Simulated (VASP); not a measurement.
Calculation: MS2 meta-GGA, VASP's PBE PAW potentials (set 64) (plane waves; VASP).

VASP ran on this input.

File KPOINTS:
```
kpoints
0
Gamma
 7 7 4
```

### INCAR
```
ALGO = Normal
EDIFF = 1E-6
EDIFFG = -0.02
ENCUT = 520
IBRION = 2
ISIF = 3
ISMEAR = 0
LASPH = T
LCHARG = F
LMAXMIX = 4
LMIXTAU = T
LREAL = F
LWAVE = F
METAGGA = MS2
NELM = 100
NSW = 60
PREC = Accurate
SIGMA = 0.05
SYSTEM = TiS2
```

**POSCAR**
```
TiS2
1
    1.7120798964    -2.9654097438     0.0000000000
    1.7120798964     2.9654097438    -0.0000000000
   -0.0000000000     0.0000000000     6.1043604272
Ti S
1 2
Direct
  0.0000000000   1.0000000000   1.0000000000
  0.3333330000   0.6666670000   0.2299929482
  0.6666670000   0.3333330000   0.7700070518
```

POTCAR, in this order: Ti_sv S (PBE.64 set). Program: vasp_std.

Problem. What will the output report for the number of irreducible k-points (NKPTS), largest plane-wave count, number of space-group operations, FFT grid (NGX, NGY, NGZ)?

Solution. 
| Quantity | Value |
|---|---|
| number of irreducible k-points (NKPTS) | 28 |
| largest plane-wave count | 1690 |
| number of space-group operations | 12 |
| FFT grid (NGX, NGY, NGZ) | 28 × 28 × 48 |

The compound is TiS2 in the 1T layered structure. It was relaxed first, which changed the volume by +8 %. The start is the result of an earlier pass.
